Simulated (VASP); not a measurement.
Computed with MS2 meta-GGA, VASP's PBE PAW potentials (set 64) (plane waves; VASP).

The input files of a VASP run:

**INCAR**
```
ALGO  =  Normal
EDIFF  =  1E-7
ENCUT  =  520
ISIF  =  2
ISMEAR  =  -5
LASPH  =  .True.
LCHARG  =  .False.
LMAXMIX  =  4
LMIXTAU  =  .True.
LORBIT  =  11
LREAL  =  .False.
LWAVE  =  .False.
METAGGA  =  MS2
NEDOS  =  601
NELM  =  100
PREC  =  Accurate
SYSTEM  =  SrTe
```

### KPOINTS_OPT
```
k-points along high-symmetry lines
10
Line-mode
Reciprocal
  0.000000   0.000000   0.000000 ! GAMMA
  0.500000   0.000000   0.500000 ! X

  0.500000   0.000000   0.500000 ! X
  0.625000   0.250000   0.625000 ! U

  0.375000   0.375000   0.750000 ! K
  0.000000   0.000000   0.000000 ! GAMMA

  0.000000   0.000000   0.000000 ! GAMMA
  0.500000   0.500000   0.500000 ! L

  0.500000   0.500000   0.500000 ! L
  0.500000   0.250000   0.750000 ! W

  0.500000   0.250000   0.750000 ! W
  0.500000   0.000000   0.500000 ! X
```

**POSCAR**
```
SrTe
1
    0.0000000000     3.3484922886     3.3484922886
    3.3484922886    -0.0000000000     3.3484922886
    3.3484922886     3.3484922886    -0.0000000000
Sr Te
1 1
Direct
  0.0000000000   0.0000000000   0.0000000000
  0.5000000000   0.5000000000   0.5000000000
```

KPOINTS:
```
Automatic mesh
0
Gamma
8 8 8
0 0 0
```

POTCAR, in this order: Sr_sv Te (PBE.64 set). Program: vasp_std.

Output

File OSZICAR:
```
       N       E                     dE             d eps       ncg     rms          rms(c)
DAV:   1     0.508987724759E+02    0.50899E+02   -0.65535E+03   696   0.107E+03
DAV:   2    -0.168215859202E+02   -0.67720E+02   -0.63513E+02   832   0.198E+02
DAV:   3    -0.237704221407E+02   -0.69488E+01   -0.62530E+01  1288   0.472E+01
DAV:   4    -0.240521269747E+02   -0.28170E+00   -0.27185E+00   824   0.766E+00
DAV:   5    -0.240646277120E+02   -0.12501E-01   -0.12299E-01  1132   0.142E+00    0.445E+01
DAV:   6    -0.722208835549E+01    0.16843E+02   -0.23925E+02   772   0.725E+01    0.246E+01
DAV:   7    -0.867599735905E+01   -0.14539E+01   -0.11365E+01   804   0.329E+01    0.242E+01
DAV:   8    -0.100943873606E+02   -0.14184E+01   -0.27763E-01   804   0.694E+00    0.261E+01
DAV:   9    -0.426517340864E+01    0.58292E+01   -0.61821E+00   980   0.290E+01    0.106E+01
DAV:  10    -0.368587446967E+01    0.57930E+00   -0.17633E+00   728   0.164E+01    0.780E+00
DAV:  11    -0.407048682128E+01   -0.38461E+00   -0.30048E-01   768   0.773E+00    0.839E+00
DAV:  12    -0.410196904486E+01   -0.31482E-01   -0.21393E-01   696   0.731E+00    0.734E+00
DAV:  13    -0.368515406971E+01    0.41681E+00   -0.11831E+00   700   0.125E+01    0.273E+00
DAV:  14    -0.456653267691E+01   -0.88138E+00   -0.39436E-01  1056   0.698E+00    0.274E+00
DAV:  15    -0.434459659490E+01    0.22194E+00   -0.13248E-01   944   0.414E+00    0.125E+00
DAV:  16    -0.437993272458E+01   -0.35336E-01   -0.30016E-01   704   0.715E+00    0.482E+00
DAV:  17    -0.498356890404E+01   -0.60364E+00   -0.26136E-01   700   0.745E+00    0.715E+00
DAV:  18    -0.469766669244E+01    0.28590E+00   -0.59055E-01   696   0.902E+00    0.350E+00
DAV:  19    -0.472374980320E+01   -0.26083E-01   -0.50211E-02   856   0.219E+00    0.113E+00
DAV:  20    -0.472830516278E+01   -0.45554E-02   -0.46335E-03   832   0.772E-01    0.666E-01
DAV:  21    -0.472624612814E+01    0.20590E-02   -0.64111E-04   824   0.372E-01    0.607E-01
DAV:  22    -0.473167619573E+01   -0.54301E-02   -0.26938E-03   720   0.667E-01    0.591E-01
DAV:  23    -0.473233379947E+01   -0.65760E-03   -0.17124E-03   728   0.372E-01    0.389E-01
DAV:  24    -0.473218467787E+01    0.14912E-03   -0.22080E-04  1196   0.165E-01    0.320E-01
DAV:  25    -0.473236819344E+01   -0.18352E-03   -0.13579E-04   824   0.142E-01    0.325E-01
DAV:  26    -0.473233914451E+01    0.29049E-04   -0.17642E-04   816   0.125E-01    0.240E-01
DAV:  27    -0.473236225077E+01   -0.23106E-04   -0.10758E-04   772   0.145E-01    0.154E-01
DAV:  28    -0.473237247324E+01   -0.10222E-04   -0.16532E-05   892   0.464E-02    0.845E-02
DAV:  29    -0.473234489157E+01    0.27582E-04   -0.24838E-05   824   0.589E-02    0.454E-02
DAV:  30    -0.473237192913E+01   -0.27038E-04   -0.32001E-05   964   0.816E-02    0.171E-02
DAV:  31    -0.473236972230E+01    0.22068E-05   -0.35980E-06   984   0.201E-02    0.149E-02
DAV:  32    -0.473237082344E+01   -0.11011E-05   -0.12092E-06   800   0.138E-02    0.921E-03
DAV:  33    -0.473237191423E+01   -0.10908E-05   -0.15580E-06   884   0.136E-02    0.434E-03
DAV:  34    -0.473237214126E+01   -0.22704E-06   -0.11575E-07   616   0.422E-03    0.302E-03
DAV:  35    -0.473237213679E+01    0.44754E-08   -0.59570E-08   508   0.309E-03
   1 F= -.47323721E+01 E0= -.47323721E+01  d E =0.000000E+00
       N       E                     dE             ncg
       N       E                     dE             ncg
       N       E                     dE             ncg
```

**OUTCAR**
```
------------------------ aborting loop because EDIFF is reached ----------------------------------------
  FORCE on cell =-STRESS in cart. coord.  units (eV):
  Direction    XX          YY          ZZ          XY          YZ          ZX
  --------------------------------------------------------------------------------------
  Total       -0.0006004     -0.0006004     -0.0006004     -0.0000000      0.0000000      0.0000000
  in kB       -0.0128098     -0.0128098     -0.0128098     -0.0000000      0.0000000      0.0000000
  external PRESSURE =      -0.0128098 kB  Pullay stress =       0.0000000 kB
  volume of cell :       75.09
      direct lattice vectors                 reciprocal lattice vectors
     0.000000000  3.348492289  3.348492289    -0.149320935  0.149320935  0.149320935
     3.348492289  0.000000000  3.348492289     0.149320935 -0.149320935  0.149320935
     3.348492289  3.348492289  0.000000000     0.149320935  0.149320935 -0.149320935
 POSITION                                       TOTAL-FORCE (eV/Angst)
 -----------------------------------------------------------------------------------
      0.00000      0.00000      0.00000         0.000000      0.000000     -0.000000
      3.34849      3.34849      3.34849        -0.000000     -0.000000      0.000000
 -----------------------------------------------------------------------------------
    total drift:                               -0.000000      0.000000      0.000000
  FREE ENERGIE OF THE ION-ELECTRON SYSTEM (eV)
  ---------------------------------------------------
  free  energy   TOTEN  =        -4.7323721368 eV

  energy  without entropy=       -4.7323721368  energy(sigma->0) =       -4.73237214

 total charge

# of ion       s       p       d       tot
------------------------------------------
    1        2.013   5.868   0.164   8.045
    2        1.328   2.205   0.004   3.536
--------------------------------------------------
tot          3.341   8.073   0.168  11.582
```
(Selected blocks of OUTCAR.)

The compound is SrTe in the rock salt structure. It was relaxed first.
